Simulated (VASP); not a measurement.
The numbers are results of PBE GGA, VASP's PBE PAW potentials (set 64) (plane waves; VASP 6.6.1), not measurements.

Input for VASP

INCAR:
```
SYSTEM = MoSi2
PREC = Accurate
ENCUT = 700
EDIFF = 1E-6
NELM = 100
ALGO = Normal
LREAL = .FALSE.
LASPH = .TRUE.
ISMEAR = 1
SIGMA = 0.1
GGA = PE
LMAXMIX = 4
LWAVE = .FALSE.
LCHARG = .FALSE.
ISIF = 2
```

### POSCAR
```
MoSi2
1
   -1.6420560000     1.6341610000     3.9842860000
    1.6420560000    -1.6341610000     3.9842860000
    1.6420560000     1.6341610000    -3.9842860000
Si Mo
2 1
Direct
  0.6650000000   0.6650000000   0.0000000000
  0.3350000000   0.3350000000   0.0000000000
 -0.0000000000   0.0089420000   0.0089420000
```

**KPOINTS**
```
Regular mesh
0
G
  12 12 12
0 0 0
```

POTCAR, in this order: Si Mo_sv (PBE.64 set). Program: vasp_std.

Task: What does the run give for the energy per atom (σ→0), pressure, largest force, band gap (on the k-mesh)?

Result: 
| Quantity | Value |
|---|---|
| energy per atom (σ→0) | -7.733 eV/atom |
| band gap (on the k-mesh) | none (metal, semimetal or under 0.01 eV) |
| pressure | -8.75 GPa |
| largest force | 0.215 eV/Å |

OSZICAR:
```
...
DAV:   7    -0.232362512812E+02    0.16459E+00   -0.14609E+00  9456   0.756E+00    0.386E+00
DAV:   8    -0.232005894754E+02    0.35662E-01   -0.13112E-01 10045   0.300E+00    0.447E-01
DAV:   9    -0.231998759040E+02    0.71357E-03   -0.26659E-03 10416   0.463E-01    0.264E-01
DAV:  10    -0.231998539188E+02    0.21985E-04   -0.92818E-04 10220   0.283E-01    0.606E-02
DAV:  11    -0.231998328706E+02    0.21048E-04   -0.38682E-04  9751   0.153E-01    0.444E-02
DAV:  12    -0.231998254935E+02    0.73771E-05   -0.33216E-05  9665   0.413E-02    0.126E-02
DAV:  13    -0.231998248805E+02    0.61300E-06   -0.25510E-06  7745   0.973E-03
   1 F= -.23199825E+02 E0= -.23199637E+02  d E =-.564247E-03
```

The compound is MoSi2 in a distorted form of the MoSi2 type structure: the cell is stretched and slightly orthorhombic, and Mo is moved off its symmetric site (space group Imm2 instead of I4/mmm). The force and the negative pressure come from this distorted, stretched cell, not from equilibrium MoSi2. The cell was not relaxed at this level. The run is one of a series of settings (ENCUT = 700 against the base run), some of them coarse on purpose.
